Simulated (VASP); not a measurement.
VASP runs on Au (fcc) share one base input (PBE GGA, plane waves, VASP's PBE PAW potentials (set 64)) and change the settings named in each case.

File KPOINTS:
```
Automatic mesh
0
G
 14 14 14
0 0 0
```

**POSCAR**
```
Au
1
    0.0000000000     2.0117210000     2.0214100000
    2.0709820000     0.0000000000     2.0214100000
    2.0709820000     2.0117210000     0.0000000000
Au
1
Direct
  0.0000000000   0.0000000000   0.0000000000
```

### INCAR
```
! general
SYSTEM =Au
PREC   =Accurate
ENCUT  =400
LREAL  =.FALSE.
LASPH  =.TRUE.

! electronic loop
EDIFF  =1E-6
NELM   =100
ALGO   =Normal
LMAXMIX=6

! smearing
ISMEAR =1
SIGMA  =0.1

! functional
GGA    =PE

! ions
ISIF   =2

! output
LWAVE  =.FALSE.
LCHARG =.FALSE.
```

POTCAR, in this order: Au (PBE.64 set). Program: vasp_std.

| change | E (eV/atom) | P (GPa) | plane waves |
|---|---|---|---|
| base run | -3.1828 | 10.66 | 318 |
| PREC = Low | -3.1838 | 10.65 | 318 |
| PREC = Normal | -3.1828 | 10.66 | 318 |
| PREC = Single | -3.1830 | 10.66 | 318 |
| ADDGRID = .TRUE. | -3.1828 | 10.66 | 318 |
| LASPH = .FALSE. | -3.1827 | 10.66 | 318 |
| LREAL = Auto | -3.1835 | 10.64 | 318 |

The compound is Au in the fcc structure. The cell was not relaxed at this level, and its lattice is strained from cubic to orthorhombic (Fmmm).
